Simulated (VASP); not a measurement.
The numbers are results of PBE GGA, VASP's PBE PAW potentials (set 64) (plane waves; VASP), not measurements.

VASP ran on this input.

File KPOINTS:
```
kpoints
0
Gamma
 7 7 2
0 0 0
```

### INCAR
```
SYSTEM = Nd
PREC = Accurate
ENCUT = 390
EDIFF = 1E-6
NELM = 100
ALGO = Normal
LREAL = .FALSE.
LASPH = .TRUE.
ISMEAR = -1
SIGMA = 0.05
GGA = PE
LMAXMIX = 6
LWAVE = .FALSE.
LCHARG = .FALSE.
ISIF = 2
ISPIN = 2
LORBIT = 11
```

File POSCAR:
```
Nd
1
    3.7742540000     0.0000000000     0.0000000000
   -1.8871270000     3.2686000000     0.0000000000
    0.0000000000     0.0000000000    12.1050770000
Nd
4
Direct
  0.0000000000   0.0000000000   0.0000000000
  0.0000000000   0.0000000000   0.5000000000
  0.3333330000   0.6666670000   0.2500000000
  0.6666670000   0.3333330000   0.7500000000
```

POTCAR, in this order: Nd (PBE.64 set). Program: vasp_std. The INCAR's line for the spin-polarised start is left out here.

The run wrote:

OSZICAR:
```
...
DAV:  12    -0.354170188093E+02    0.21032E+01   -0.90484E+00  4892   0.247E+01    0.832E+01
DAV:  13    -0.351194043917E+02    0.29761E+00   -0.28860E+00  4971   0.147E+01    0.835E+01
DAV:  14    -0.334287994964E+02    0.16906E+01   -0.13103E+00  4903   0.957E+00    0.767E+01
DAV:  15    -0.314260026700E+02    0.20028E+01   -0.10838E+00  4849   0.805E+00    0.681E+01
DAV:  16    -0.291855078128E+02    0.22405E+01   -0.12503E+00  4840   0.882E+00    0.557E+01
DAV:  17    -0.278331699724E+02    0.13523E+01   -0.12190E+00  4928   0.763E+00    0.466E+01
DAV:  18    -0.263150022103E+02    0.15182E+01   -0.25610E+00  4953   0.118E+01    0.372E+01
DAV:  19    -0.252417648022E+02    0.10732E+01   -0.30555E+00  4848   0.121E+01    0.217E+01
DAV:  20    -0.251496327355E+02    0.92132E-01   -0.13862E+00  4985   0.802E+00    0.195E+01
DAV:  21    -0.252900035133E+02   -0.14037E+00   -0.12078E+00  4952   0.769E+00    0.206E+01
DAV:  22    -0.253850916717E+02   -0.95088E-01   -0.19915E+00  4984   0.101E+01    0.220E+01
DAV:  23    -0.255951934046E+02   -0.21010E+00   -0.24652E+00  4961   0.116E+01    0.241E+01
DAV:  24    -0.259856486014E+02   -0.39046E+00   -0.12962E+00  4984   0.746E+00    0.294E+01
DAV:  25    -0.265808856257E+02   -0.59524E+00   -0.16594E+00  4889   0.962E+00    0.348E+01
DAV:  26    -0.265587482362E+02    0.22137E-01   -0.73831E-01  4906   0.521E+00    0.366E+01
DAV:  27    -0.267890459586E+02   -0.23030E+00   -0.61235E-01  4984   0.422E+00    0.399E+01
DAV:  28    -0.268443580651E+02   -0.55312E-01   -0.52459E-01  4984   0.304E+00    0.423E+01
DAV:  29    -0.269045839536E+02   -0.60226E-01   -0.45853E-01  4984   0.250E+00    0.433E+01
DAV:  30    -0.269315605807E+02   -0.26977E-01   -0.31857E-01  4953   0.163E+00    0.439E+01
DAV:  31    -0.276021221798E+02   -0.67056E+00   -0.12525E+00  4672   0.704E+00    0.510E+01
DAV:  32    -0.276575610259E+02   -0.55439E-01   -0.57975E-01  4571   0.369E+00    0.518E+01
DAV:  33    -0.277255504596E+02   -0.67989E-01   -0.36146E-01  4992   0.167E+00    0.538E+01
DAV:  34    -0.277403240416E+02   -0.14774E-01   -0.20846E-01  4813   0.139E+00    0.542E+01
DAV:  35    -0.277440587125E+02   -0.37347E-02   -0.14704E-01  4992   0.784E-01    0.548E+01
DAV:  36    -0.278068814967E+02   -0.62823E-01   -0.11511E-01  4945   0.868E-01    0.555E+01
DAV:  37    -0.276465589424E+02    0.16032E+00   -0.70170E-02  4808   0.115E+00    0.550E+01
DAV:  38    -0.270143371504E+02    0.63222E+00   -0.20317E-01  4274   0.376E+00    0.512E+01
DAV:  39    -0.272122719673E+02   -0.19793E+00   -0.87337E-02  4842   0.223E+00    0.523E+01
DAV:  40    -0.270869708859E+02    0.12530E+00   -0.59792E-02  4963   0.111E+00    0.511E+01
DAV:  41    -0.263651288966E+02    0.72184E+00   -0.65938E-01  4720   0.482E+00    0.418E+01
DAV:  42    -0.257648565873E+02    0.60027E+00   -0.83469E-01  4984   0.595E+00    0.321E+01
DAV:  43    -0.256332642391E+02    0.13159E+00   -0.54473E-01  4952   0.372E+00    0.284E+01
DAV:  44    -0.254831677740E+02    0.15010E+00   -0.63734E-01  4976   0.346E+00    0.235E+01
DAV:  45    -0.256229301248E+02   -0.13976E+00   -0.34742E-01  4905   0.236E+00    0.236E+01
DAV:  46    -0.256224952705E+02    0.43485E-03   -0.24843E-01  4992   0.182E+00    0.215E+01
DAV:  47    -0.256004745950E+02    0.22021E-01   -0.25308E-01  4960   0.193E+00    0.196E+01
DAV:  48    -0.255724236738E+02    0.28051E-01   -0.35218E-01  4992   0.209E+00    0.169E+01
DAV:  49    -0.254746855317E+02    0.97738E-01   -0.52294E-01  4984   0.380E+00    0.120E+01
DAV:  50    -0.254077208518E+02    0.66965E-01   -0.76284E-01  4968   0.368E+00    0.629E+00
DAV:  51    -0.253900698440E+02    0.17651E-01   -0.87540E-01  4992   0.426E+00    0.463E+00
DAV:  52    -0.254696375522E+02   -0.79568E-01   -0.51429E-01  4872   0.230E+00    0.448E+00
DAV:  53    -0.255019139483E+02   -0.32276E-01   -0.36357E-01  4984   0.145E+00    0.491E+00
DAV:  54    -0.255221456489E+02   -0.20232E-01   -0.26532E-01  4848   0.102E+00    0.522E+00
DAV:  55    -0.255315085725E+02   -0.93629E-02   -0.20940E-01  4920   0.971E-01    0.542E+00
DAV:  56    -0.255380801526E+02   -0.65716E-02   -0.17461E-01  4945   0.147E+00    0.575E+00
DAV:  57    -0.255262519188E+02    0.11828E-01   -0.13160E-01  4976   0.136E+00    0.599E+00
DAV:  58    -0.255273864947E+02   -0.11346E-02   -0.10050E-01  4961   0.907E-01    0.637E+00
DAV:  59    -0.255395506458E+02   -0.12164E-01   -0.79830E-02  4840   0.684E-01    0.646E+00
DAV:  60    -0.255046241188E+02    0.34927E-01   -0.97391E-02  4848   0.153E+00    0.690E+00
DAV:  61    -0.254497072760E+02    0.54917E-01   -0.99171E-02  4945   0.225E+00    0.709E+00
DAV:  62    -0.254530603546E+02   -0.33531E-02   -0.62539E-02  4984   0.141E+00    0.735E+00
DAV:  63    -0.254659095347E+02   -0.12849E-01   -0.40103E-02  4978   0.932E-01    0.721E+00
DAV:  64    -0.254777582602E+02   -0.11849E-01   -0.47480E-02  4968   0.109E+00    0.789E+00
DAV:  65    -0.255095282086E+02   -0.31770E-01   -0.26010E-02  4732   0.940E-01    0.775E+00
DAV:  66    -0.254553464324E+02    0.54182E-01   -0.78296E-02  4824   0.169E+00    0.820E+00
DAV:  67    -0.254715458724E+02   -0.16199E-01   -0.32864E-02  4848   0.107E+00    0.811E+00
DAV:  68    -0.254631172711E+02    0.84286E-02   -0.55083E-02  4952   0.870E-01    0.791E+00
DAV:  69    -0.254707285505E+02   -0.76113E-02   -0.41046E-02  4904   0.971E-01    0.745E+00
DAV:  70    -0.254778990679E+02   -0.71705E-02   -0.53993E-02  4992   0.127E+00    0.675E+00
DAV:  71    -0.254706965907E+02    0.72025E-02   -0.19620E-01  4824   0.395E+00    0.479E+00
DAV:  72    -0.254737577296E+02   -0.30611E-02   -0.58493E-02  4804   0.184E+00    0.397E+00
DAV:  73    -0.254619537225E+02    0.11804E-01   -0.47010E-02  4992   0.102E+00    0.300E+00
DAV:  74    -0.254722453758E+02   -0.10292E-01   -0.29600E-02  4961   0.102E+00    0.270E+00
DAV:  75    -0.254716349341E+02    0.61044E-03   -0.19891E-02  4936   0.498E-01    0.243E+00
DAV:  76    -0.254623308073E+02    0.93041E-02   -0.35473E-02  4792   0.834E-01    0.204E+00
DAV:  77    -0.254724900574E+02   -0.10159E-01   -0.20978E-02  4904   0.569E-01    0.182E+00
DAV:  78    -0.254764604690E+02   -0.39704E-02   -0.19947E-02  4984   0.498E-01    0.171E+00
DAV:  79    -0.254788446138E+02   -0.23841E-02   -0.17201E-02  4968   0.330E-01    0.151E+00
DAV:  80    -0.254804773822E+02   -0.16328E-02   -0.14960E-02  4984   0.341E-01    0.143E+00
DAV:  81    -0.254832196266E+02   -0.27422E-02   -0.38788E-02  4984   0.101E+00    0.124E+00
DAV:  82    -0.254842531208E+02   -0.10335E-02   -0.24182E-02  4897   0.107E+00    0.107E+00
DAV:  83    -0.254830145879E+02    0.12385E-02   -0.24866E-02  4992   0.938E-01    0.735E-01
DAV:  84    -0.254846314519E+02   -0.16169E-02   -0.14282E-02  4929   0.542E-01    0.670E-01
DAV:  85    -0.254848021853E+02   -0.17073E-03   -0.14379E-02  4992   0.586E-01    0.779E-01
DAV:  86    -0.254889908600E+02   -0.41887E-02   -0.14631E-02  4985   0.577E-01    0.105E+00
DAV:  87    -0.254905857794E+02   -0.15949E-02   -0.11428E-02  4776   0.342E-01    0.120E+00
DAV:  88    -0.254894970521E+02    0.10887E-02   -0.82227E-03  4913   0.276E-01    0.123E+00
DAV:  89    -0.254897321012E+02   -0.23505E-03   -0.69089E-03  4328   0.132E-01    0.131E+00
DAV:  90    -0.254897118293E+02    0.20272E-04   -0.60894E-03  4777   0.124E-01    0.133E+00
DAV:  91    -0.254903348656E+02   -0.62304E-03   -0.60435E-03  4856   0.167E-01    0.147E+00
DAV:  92    -0.254903012124E+02    0.33653E-04   -0.51263E-03  4224   0.101E-01    0.151E+00
DAV:  93    -0.254879255152E+02    0.23757E-02   -0.44846E-03  4872   0.240E-01    0.139E+00
DAV:  94    -0.254859369877E+02    0.19885E-02   -0.46536E-03  4984   0.319E-01    0.113E+00
DAV:  95    -0.254868343072E+02   -0.89732E-03   -0.30116E-03  4936   0.172E-01    0.111E+00
DAV:  96    -0.254871285582E+02   -0.29425E-03   -0.26250E-03  3752   0.128E-01    0.101E+00
DAV:  97    -0.254880933282E+02   -0.96477E-03   -0.20254E-03  3632   0.923E-02    0.101E+00
DAV:  98    -0.254879303132E+02    0.16302E-03   -0.19470E-03  3384   0.901E-02    0.917E-01
DAV:  99    -0.254871488209E+02    0.78149E-03   -0.18593E-03  4936   0.134E-01    0.901E-01
DAV: 100    -0.254877988837E+02   -0.65006E-03   -0.14871E-03  3392   0.847E-02
   1 F= -.25487799E+02 E0= -.25385182E+02  d E =-.205233E+00  mag=    16.8449
```

### OUTCAR
```
------------------------ aborting loop EDIFF was not reached (unconverged)  ----------------------------
  FORCE on cell =-STRESS in cart. coord.  units (eV):
  Direction    XX          YY          ZZ          XY          YZ          ZX
  --------------------------------------------------------------------------------------
  Total       -1.5413165     -1.5413167     -1.4395796      0.0000000      0.0000000     -0.0000000
  in kB      -16.5364378    -16.5364394    -15.4449253      0.0000000      0.0000000     -0.0000000
  external PRESSURE =     -16.1726008 kB  Pullay stress =       0.0000000 kB
  volume of cell :      149.33
      direct lattice vectors                 reciprocal lattice vectors
     3.774254000  0.000000000  0.000000000     0.264953021  0.152970691  0.000000000
    -1.887127000  3.268600000  0.000000000     0.000000000  0.305941382  0.000000000
     0.000000000  0.000000000 12.105077000     0.000000000  0.000000000  0.082609966
 POSITION                                       TOTAL-FORCE (eV/Angst)
 -----------------------------------------------------------------------------------
      0.00000      0.00000      0.00000         0.000000      0.000000      0.000000
      0.00000      0.00000      6.05254         0.000000      0.000000      0.000000
     -0.00000      2.17907      3.02627        -0.000000      0.000000      0.000000
      1.88713      1.08953      9.07881         0.000000     -0.000000     -0.000000
 -----------------------------------------------------------------------------------
    total drift:                                0.000000     -0.000000      0.000000
  FREE ENERGIE OF THE ION-ELECTRON SYSTEM (eV)
  ---------------------------------------------------
  free  energy   TOTEN  =       -25.4877988837 eV

  energy  without entropy=      -25.2825659160  energy(sigma->0) =      -25.38518240

 total charge

# of ion       s       p       d       f       tot
--------------------------------------------------
    1        2.016   5.369   0.502   3.317  11.205
    2        2.016   5.369   0.502   3.317  11.205
    3        2.017   5.373   0.488   3.270  11.148
    4        2.017   5.373   0.488   3.270  11.148
--------------------------------------------------
tot          8.066  21.485   1.981  13.173  44.705

 magnetization (x)

# of ion       s       p       d       f       tot
--------------------------------------------------
    1       -0.005  -0.090   0.231   3.298   3.434
    2       -0.005  -0.090   0.231   3.298   3.434
    3       -0.007  -0.090   0.201   3.254   3.358
    4       -0.007  -0.090   0.201   3.254   3.358
--------------------------------------------------
tot         -0.024  -0.360   0.864  13.104  13.585
```
(Selected blocks of OUTCAR.)

File stdout:
```
...
 -----------------------------------------------------------------------------
|                                                                             |
|           W    W    AA    RRRRR   N    N  II  N    N   GGGG   !!!           |
|           W    W   A  A   R    R  NN   N  II  NN   N  G    G  !!!           |
|           W    W  A    A  R    R  N N  N  II  N N  N  G       !!!           |
|           W WW W  AAAAAA  RRRRR   N  N N  II  N  N N  G  GGG   !            |
|           WW  WW  A    A  R   R   N   NN  II  N   NN  G    G                |
|           W    W  A    A  R    R  N    N  II  N    N   GGGG   !!!           |
|                                                                             |
|     The electronic self-consistency was not achieved in the given           |
|     number of steps (NELM). The forces and other quantities evaluated       |
|     might not be reliable so examine the results carefully. If you find     |
|     spurious results, we suggest increasing NELM, if you were close to      |
|     convergence or switching to a different ALGO or adjusting the           |
|     density mixing parameters otherwise.                                    |
|                                                                             |
 -----------------------------------------------------------------------------

 -----------------------------------------------------------------------------
|                                                                             |
|           W    W    AA    RRRRR   N    N  II  N    N   GGGG   !!!           |
|           W    W   A  A   R    R  NN   N  II  NN   N  G    G  !!!           |
|           W    W  A    A  R    R  N N  N  II  N N  N  G       !!!           |
|           W WW W  AAAAAA  RRRRR   N  N N  II  N  N N  G  GGG   !            |
|           WW  WW  A    A  R   R   N   NN  II  N   NN  G    G                |
|           W    W  A    A  R    R  N    N  II  N    N   GGGG   !!!           |
|                                                                             |
|     Your highest band is occupied at some k-points! Unless you are          |
|     performing a calculation for an insulator or semiconductor, without     |
|     unoccupied bands, you have included TOO FEW BANDS!! Please increase     |
|     the parameter NBANDS in file INCAR to ensure that the highest band      |
|     is unoccupied at all k-points. It is always recommended to include      |
|     a few unoccupied bands to accelerate the convergence of                 |
|     molecular-dynamics runs (even for insulators or semiconductors),        |
|     since the presence of unoccupied bands improves wavefunction            |
|     prediction and helps to suppress 'band-crossings'.                      |
|                                                                             |
 -----------------------------------------------------------------------------

   1 F= -.25487799E+02 E0= -.25385182E+02  d E =-.205233E+00  mag=    16.8449
```

The run did not converge; its last values are not results.

The run has a spin-polarised start.

The structure comes from a computed database's Nd entry; how it stands against other phases isn't given here. The cell was not relaxed at this level. The run is one of a series of settings (ENCUT = 390 against the base run), some of them coarse on purpose. VASP warned that the highest band is occupied, so more bands are needed.
